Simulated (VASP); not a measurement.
# Gap, carriers and strain in PbC, part 2 of 3

Aim: the gap of PbC, the masses at its band edges and their response to strain. The cell is generated by rule, not measured, and may not be a known phase.

VASP 6.6.1, plane waves and PAW; the level of theory is named at each step.

So far. Step 3 (Bands on a dense mesh): At 2.1 GPa the cell is away from the equilibrium volume of this level: left free, it would expand.

The structure was built from a prototype and need not be the compound's stable phase.

## Step 4: Bands with spin-orbit coupling

This step: LDA, spin-orbit coupling; plane waves and PAW (Pb_d, C); invented cell (VASP 6.6.1).

Spin-orbit coupling can split and shift the band edges, more so for heavy elements, so the bands are solved again with spinors.

File INCAR:

```
SYSTEM = PbC
PREC = Accurate
ENCUT = 520
EDIFF = 1E-06
NELM = 100
ISMEAR = 0
SIGMA = 0.02
LREAL = .FALSE.
ALGO = Normal
GGA = CA
LNONCOLLINEAR = .TRUE.
MAGMOM = 0 0 0 0 0 0
NBANDS = 30
GGA_COMPAT = .FALSE.
LASPH = .TRUE.
LSORBIT = .TRUE.
LORBIT = 11
LWAVE = .FALSE.
LCHARG = .FALSE.
KPAR = 4
ISIF = 2
```

File POSCAR:

```
PbC
1.0
    0.0000000000      2.5980800000      2.5980800000
    2.5980800000      0.0000000000      2.5980800000
    2.5980800000      2.5980800000      0.0000000000
Pb C
1 1
Direct
    0.0000000000      0.0000000000      0.0000000000
    0.2500000000      0.2500000000      0.2500000000
```

File KPOINTS:

```
Automatic mesh
0
Gamma
10 10 10
0 0 0
```

File KPOINTS_OPT:

```
Line mode
16
Line-mode
Reciprocal
  0.00000000   0.00000000   0.00000000 GAMMA
  0.50000000   0.00000000   0.50000000 X

  0.50000000   0.00000000   0.50000000 X
  0.50000000   0.25000000   0.75000000 W

  0.50000000   0.25000000   0.75000000 W
  0.37500000   0.37500000   0.75000000 K

  0.37500000   0.37500000   0.75000000 K
  0.00000000   0.00000000   0.00000000 GAMMA

  0.00000000   0.00000000   0.00000000 GAMMA
  0.50000000   0.50000000   0.50000000 L

  0.50000000   0.50000000   0.50000000 L
  0.62500000   0.25000000   0.62500000 U

  0.62500000   0.25000000   0.62500000 U
  0.50000000   0.25000000   0.75000000 W

  0.50000000   0.25000000   0.75000000 W
  0.50000000   0.50000000   0.50000000 L

  0.50000000   0.50000000   0.50000000 L
  0.37500000   0.37500000   0.75000000 K

  0.62500000   0.25000000   0.62500000 U
  0.50000000   0.00000000   0.50000000 X
```

Potentials, in the order of the species: Pb_d and C (LDA family, release 64).

Started as:

```console
mpirun -np 4 vasp_ncl
```

Output:

```text
[... set-up lines as in an earlier step ...]
 entering main loop
       N       E                     dE             d eps       ncg     rms          rms(c)
DAV:   1     0.198277089191E+03    0.19828E+03   -0.84950E+03  4380   0.143E+03
DAV:   2     0.799883749050E+01   -0.19028E+03   -0.18067E+03  4494   0.404E+02
DAV:   3    -0.123613601230E+02   -0.20360E+02   -0.19804E+02  5394   0.148E+02
DAV:   4    -0.133557943795E+02   -0.99443E+00   -0.98947E+00  5408   0.321E+01
DAV:   5    -0.133978460774E+02   -0.42052E-01   -0.42046E-01  5958   0.693E+00    0.573E+00
DAV:   6    -0.119068237990E+02    0.14910E+01   -0.25041E+00  6446   0.258E+01    0.145E+00
DAV:   7    -0.119326450350E+02   -0.25821E-01   -0.55589E-01  4998   0.524E+00    0.117E+00
DAV:   8    -0.119230104956E+02    0.96345E-02   -0.90174E-02  6852   0.404E+00    0.648E-01
DAV:   9    -0.119128379078E+02    0.10173E-01   -0.17473E-02  6458   0.214E+00    0.200E-01
DAV:  10    -0.119128499486E+02   -0.12041E-04   -0.41796E-03  6188   0.498E-01    0.614E-02
DAV:  11    -0.119128604932E+02   -0.10545E-04   -0.15209E-04  6818   0.162E-01    0.126E-02
DAV:  12    -0.119128615727E+02   -0.10796E-05   -0.10388E-05  5892   0.279E-02    0.775E-03
DAV:  13    -0.119128602960E+02    0.12767E-05   -0.21639E-06  5260   0.240E-02    0.247E-03
DAV:  14    -0.119128602893E+02    0.67821E-08   -0.50022E-07  3332   0.572E-03
   1 F= -.11912860E+02 E0= -.11912849E+02  d E =-.225676E-04  mag=    -0.0000     0.0000     0.0000
 Start KPOINTS_OPT (optional k-point list driver)
k-point batch [1-73\160]
       N       E                     dE             ncg
DAV:   1     0.917691381345E+04   -0.23578E+05     4410
DAV:   2    -0.437902736789E+04   -0.13556E+05     4458
DAV:   3    -0.579310109735E+04   -0.14141E+04     5610
DAV:   4    -0.585601940659E+04   -0.62918E+02     5378
DAV:   5    -0.585865770059E+04   -0.26383E+01     6370
DAV:   6    -0.585871923769E+04   -0.61537E-01     5698
DAV:   7    -0.585872092151E+04   -0.16838E-02     6404
DAV:   8    -0.585872093397E+04   -0.12460E-04     5024
DAV:   9    -0.585872093442E+04   -0.44928E-06     3376
[...]
k-point batch [147-160\160]
       N       E                     dE             ncg
DAV:   1     0.403758206784E+05   -0.81537E+04      840
DAV:   2     0.378025802604E+05   -0.25732E+04      854
DAV:   3     0.375549817210E+05   -0.24760E+03     1096
DAV:   4     0.375451078473E+05   -0.98739E+01     1008
DAV:   5     0.375446538257E+05   -0.45402E+00     1314
DAV:   6     0.375446498382E+05   -0.39875E-02     1020
DAV:   7     0.375446497178E+05   -0.12041E-03     1322
DAV:   8     0.375446497167E+05   -0.11600E-05      902
DAV:   9     0.375446497166E+05   -0.81440E-07      690
```

Run time: 69 s. Hardware: 4 MPI ranks of AMD EPYC 9R45, shared host; peak memory 1.3 GiB; 4.5 min of CPU time.

From OUTCAR (step 4):

```text
The static configuration has the point symmetry T_d .

 Found     73 irreducible k-points:

   k-points           NKPTS =     73   k-points in BZ     NKDIM =     73   number of bands    NBANDS=     30

   NELECT =      18.0000    total number of electrons

 E-fermi :   7.3811

 k-point     1 :       0.0000    0.0000    0.0000
  band No.  band energies     occupation
    ...
     14       6.4646      1.00000
     15       7.1927      1.00000
     16       7.1927      1.00000
     17       7.3811      0.50001
     18       7.3811      0.50001
     19       7.3811      0.49999
     20       7.3811      0.49999
     21      11.3732      0.00000
     22      11.3732      0.00000
     23      13.6915      0.00000
    ...

 k-point     2 :       0.1000    0.0000    0.0000
  band No.  band energies     occupation
    ...
     14       5.4650      1.00000
     15       7.0514      1.00000
     16       7.0514      1.00000
     17       7.2205      1.00000
     18       7.2665      1.00000
     19       7.8577      0.00000
     20       7.8577      0.00000
     21      11.5003      0.00000
     22      11.5003      0.00000
     23      13.2508      0.00000
    ...

  Total        0.3457082      0.3457082      0.3457082      0.0000000      0.0000000      0.0000000
  in kB       15.7918383     15.7918383     15.7918383      0.0000000      0.0000000      0.0000000
  external PRESSURE =      15.7918383 kB  Pullay stress =       0.0000000 kB

 POSITION                                       TOTAL-FORCE (eV/Angst)
 -----------------------------------------------------------------------------------
      0.00000      0.00000      0.00000         0.000000      0.000000      0.000000
      1.29904      1.29904      1.29904        -0.000000     -0.000000     -0.000000
 -----------------------------------------------------------------------------------
    total drift:                                0.000000      0.000000      0.000000

  FREE ENERGIE OF THE ION-ELECTRON SYSTEM (eV)
  ---------------------------------------------------
  free  energy   TOTEN  =       -11.9128602893 eV

  energy  without entropy=      -11.9128377217  energy(sigma->0) =      -11.91284901

 Spin-Orbit-Coupling matrix elements
 Ion:    1  E_soc:     -0.9921083
 Ion:    2  E_soc:     -0.0001974

 total charge
# of ion       s       p       d       tot
------------------------------------------
    1        1.190   1.109   9.901  12.200
    2        0.868   1.405   0.000   2.273
--------------------------------------------------
tot          2.057   2.514   9.901  14.473

 magnetization (x)
# of ion       s       p       d       tot
------------------------------------------
    1        0.000   0.000   0.000   0.000
    2       -0.000   0.000   0.000  -0.000
--------------------------------------------------
tot         -0.000   0.000   0.000  -0.000

 magnetization (y)
# of ion       s       p       d       tot
------------------------------------------
    1        0.000   0.000   0.000   0.000
    2        0.000   0.000   0.000   0.000
--------------------------------------------------
tot          0.000   0.000   0.000   0.000

 magnetization (z)
# of ion       s       p       d       tot
------------------------------------------
    1        0.000  -0.000  -0.000  -0.000
    2        0.000  -0.000   0.000  -0.000
--------------------------------------------------
tot          0.000  -0.000  -0.000  -0.000

[... 6 parts as in an earlier step ...]

[... 6 further parts left out ...]
```

LASPH is switched on together with spin-orbit coupling, so the change from the scalar run holds both.

This step gave:

| Item | Value |
| --- | --- |
| SCF cycles | 14 |
| bands | 30 |
| irreducible k-points | 73 |
| free energy (TOTEN) | -11.91 eV |
| Fermi energy | 7.381 eV |
| pressure | 1.579 GPa |

The spin moment in the PAW sphere vanishes on all atoms.

On-site spin-orbit energy by atom:

```
atom  on-site spin-orbit energy (eV)
 Pb1                          -0.992
  C2                           0.000
```

The electronic bands at the labelled points (eV, zero at the Fermi level; # counts the bands kept):

| point | #3 | #4 | #5 | #6 | #7 | #8 | #9 | #10 |
| --- | --- | --- | --- | --- | --- | --- | --- | --- |
| Γ | -0.19 | -0.19 | 0.00 | 0.00 | 0.00 | 0.00 | 3.99 | 3.99 |
| 0.53 of the way | -2.35 | -2.35 | -1.81 | -1.81 | 2.15 | 2.15 | 2.58 | 2.58 |
| X | -3.54 | -3.54 | -2.95 | -2.95 | 1.45 | 1.45 | 2.41 | 2.41 |
| 0.53 of the way | -4.31 | -3.72 | -3.50 | -3.36 | 2.53 | 2.78 | 3.17 | 3.18 |
| W | -4.76 | -3.93 | -3.90 | -3.64 | 3.80 | 3.81 | 4.16 | 4.20 |
| 0.47 of the way | -4.82 | -4.18 | -3.42 | -3.10 | 3.06 | 3.22 | 3.98 | 4.03 |
| K | -4.91 | -4.33 | -2.71 | -2.62 | 2.28 | 2.30 | 3.94 | 4.01 |
| 0.47 of the way | -3.35 | -2.78 | -0.96 | -0.86 | 2.06 | 2.19 | 4.66 | 4.73 |
| Γ | -0.19 | -0.19 | 0.00 | 0.00 | 0.00 | 0.00 | 3.99 | 3.99 |
| 0.47 of the way | -0.88 | -0.88 | -0.63 | -0.56 | 0.84 | 0.84 | 4.59 | 4.59 |
| L | -1.58 | -1.58 | -1.20 | -1.20 | 0.73 | 0.73 | 5.64 | 5.64 |
| 0.53 of the way | -3.89 | -3.39 | -1.99 | -1.90 | 2.28 | 2.38 | 4.40 | 4.55 |
| U | -4.91 | -4.33 | -2.71 | -2.62 | 2.28 | 2.30 | 3.94 | 4.01 |
| 0.53 of the way | -4.82 | -4.18 | -3.42 | -3.10 | 3.06 | 3.22 | 3.98 | 4.03 |
| W | -4.76 | -3.93 | -3.90 | -3.64 | 3.80 | 3.81 | 4.16 | 4.20 |
| 0.47 of the way | -4.18 | -3.61 | -2.54 | -2.14 | 2.74 | 2.89 | 4.28 | 4.46 |
| L | -1.58 | -1.58 | -1.20 | -1.20 | 0.73 | 0.73 | 5.64 | 5.64 |
| 0.47 of the way | -3.55 | -3.08 | -1.87 | -1.79 | 2.10 | 2.24 | 4.50 | 4.70 |
| K | -4.91 | -4.33 | -2.71 | -2.62 | 2.28 | 2.30 | 3.94 | 4.01 |
| jump to U | -4.91 | -4.33 | -2.71 | -2.62 | 2.28 | 2.30 | 3.94 | 4.01 |
| 0.53 of the way | -4.08 | -3.65 | -3.06 | -2.98 | 1.77 | 1.88 | 2.79 | 2.87 |
| X | -3.54 | -3.54 | -2.95 | -2.95 | 1.45 | 1.45 | 2.41 | 2.41 |

Of the projections kept (Pb, C), the largest for each band there; the rest of the weight can lie on other orbitals:

| point | #3 | #4 | #5 | #6 | #7 | #8 | #9 | #10 |
| --- | --- | --- | --- | --- | --- | --- | --- | --- |
| Γ | C 0.67 | C 0.67 | C 0.77 | C 0.77 | C 0.77 | C 0.77 | Pb 0.92 | Pb 0.92 |
| X | Pb 0.50 | Pb 0.50 | C 0.55 | C 0.55 | Pb 0.70 | Pb 0.70 | Pb 0.58 | Pb 0.58 |
| W | Pb 0.61 | Pb 0.55 | Pb 0.51 | Pb 0.51 | C 0.65 | C 0.65 | C 0.67 | C 0.64 |
| K | Pb 0.60 | Pb 0.55 | C 0.55 | C 0.55 | Pb 0.64 | Pb 0.62 | C 0.66 | C 0.68 |
| Γ | C 0.67 | C 0.67 | C 0.77 | C 0.77 | C 0.77 | C 0.77 | Pb 0.92 | Pb 0.92 |
| L | C 0.58 | C 0.58 | C 0.66 | C 0.66 | Pb 0.55 | Pb 0.55 | Pb 0.50 | Pb 0.50 |

## Step 5: Orbitals for bands with HSE06

This step: PBE; plane waves and PAW (Pb_d, C); invented cell (VASP 6.6.1).

The hybrid starts from PBE orbitals, which saves many expensive cycles.

File INCAR:

```
SYSTEM = PbC
PREC = Accurate
ENCUT = 520
EDIFF = 1E-05
NELM = 100
ISMEAR = 0
SIGMA = 0.02
LREAL = .FALSE.
ALGO = Normal
GGA = PE
NBANDS = 15
LORBIT = 11
LWAVE = .TRUE.
LCHARG = .FALSE.
KPAR = 4
```

POSCAR is that of step 4.

File KPOINTS:

```
Automatic mesh
0
Gamma
6 6 6
0 0 0
```

Started as:

```console
mpirun -np 4 vasp_std
```

Output:

```text
[banner, memory and clock lines left out]
running    4 mpi-ranks, on    1 nodes
 distrk:  each k-point on    1 cores,    4 groups
 distr:  one band on    1 cores,    1 groups

 POSCAR found type information on POSCAR PbC
 POSCAR found :  2 types and       2 ions
|                                                                             |
|               ----> ADVICE to this user running VASP <----                  |
|                                                                             |
|     You enforced a specific xc type in the INCAR file but a different       |
|     [... a line on the potential file left out ...]
|     I HOPE YOU KNOW WHAT YOU ARE DOING!                                     |
|                                                                             |

 LDA part: xc-table for (Slater+PW92), standard interpolation
 POSCAR, INCAR and KPOINTS ok, starting setup
 FFT: planning ... GRIDC
 FFT: planning ... GRID_SOFT
 FFT: planning ... GRID
 WAVECAR not read
 entering main loop
       N       E                     dE             d eps       ncg     rms          rms(c)
DAV:   1     0.142058521847E+03    0.14206E+03   -0.91774E+03   480   0.141E+03
DAV:   2    -0.224091528896E+01   -0.14430E+03   -0.13818E+03   536   0.356E+02
DAV:   3    -0.111113313052E+02   -0.88704E+01   -0.87933E+01   585   0.910E+01
DAV:   4    -0.113257275852E+02   -0.21440E+00   -0.21429E+00   564   0.155E+01
DAV:   5    -0.113342010727E+02   -0.84735E-02   -0.84732E-02   650   0.299E+00    0.613E+00
DAV:   6    -0.971340490659E+01    0.16208E+01   -0.42352E+00   719   0.238E+01    0.162E+00
DAV:   7    -0.972755205884E+01   -0.14147E-01   -0.35684E-01   522   0.452E+00    0.123E+00
DAV:   8    -0.972435134985E+01    0.32007E-02   -0.41004E-02   721   0.299E+00    0.313E-01
DAV:   9    -0.972180761215E+01    0.25437E-02   -0.81739E-03   748   0.145E+00    0.957E-02
DAV:  10    -0.972203554071E+01   -0.22793E-03   -0.67828E-04   557   0.302E-01    0.260E-02
DAV:  11    -0.972208770299E+01   -0.52162E-04   -0.74661E-05   565   0.104E-01    0.167E-02
DAV:  12    -0.972208235892E+01    0.53441E-05   -0.10499E-05   478   0.399E-02
   1 F= -.97220824E+01 E0= -.97220109E+01  d E =-.142835E-03
 writing wavefunctions
```

It took 2.6 s on 4 MPI ranks; peak memory 0.54 GiB.

From OUTCAR (step 5):

```text
   k-points           NKPTS =     16   k-points in BZ     NKDIM =     16   number of bands    NBANDS=     15

   NELECT =      18.0000    total number of electrons

 E-fermi :   7.7011

 k-point     1 :       0.0000    0.0000    0.0000
  band No.  band energies     occupation
    ...
      6      -6.6840      2.00000
      7       6.6987      2.00000
      8       7.6950      1.33334
      9       7.6950      1.33334
     10       7.6950      1.33332
     11      13.3772      0.00000
     12      13.3772      0.00000
     13      13.3772      0.00000
     14      17.2624      0.00000
     15      20.3833      0.00000

  Total        1.9087030      1.9087030      1.9087030      0.0000000     -0.0000000     -0.0000000
  in kB       87.1889365     87.1889365     87.1889365      0.0000000     -0.0000000     -0.0000000
  external PRESSURE =      87.1889365 kB  Pullay stress =       0.0000000 kB

 POSITION                                       TOTAL-FORCE (eV/Angst)
 -----------------------------------------------------------------------------------
      0.00000      0.00000      0.00000        -0.000000     -0.000000      0.000000
      1.29904      1.29904      1.29904         0.000000      0.000000     -0.000000
 -----------------------------------------------------------------------------------
    total drift:                                0.000000      0.000000      0.000000

  FREE ENERGIE OF THE ION-ELECTRON SYSTEM (eV)
  ---------------------------------------------------
  free  energy   TOTEN  =        -9.7220823589 eV

  energy  without entropy=       -9.7219395234  energy(sigma->0) =       -9.72201094

[... 6 parts as in an earlier step ...]

[... 10 further parts left out ...]
```

The k-mesh is coarse for a metal. The PAW data sets were made with LDA, a small mismatch for this functional.

This step gave:

```
SCF cycles              : 12
bands                   : 15
irreducible k-points    : 16
free energy (TOTEN)     : -9.722 eV
energy at zero smearing : -9.722 eV
Fermi energy            : 7.701 eV
pressure                : 8.719 GPa
```

[end of part 2 of 3]

[Lines on the potential files, build, host, timing and source positions are cut from VASP's logs without a mark.]

[Logs are printed without paths, hosts, clocks, repeated set-up lines and the standing remarks that a program may print on its own settings, such as how far it seeks lower states.]

[Hosts, paths, dates, database ids (printed as entryN), source tags and the programs' standing remarks are cut or masked in the printed files.]

[In band tables of VASP the shares of atoms and orbitals are scaled to a sum of 1 inside the atoms' spheres.]
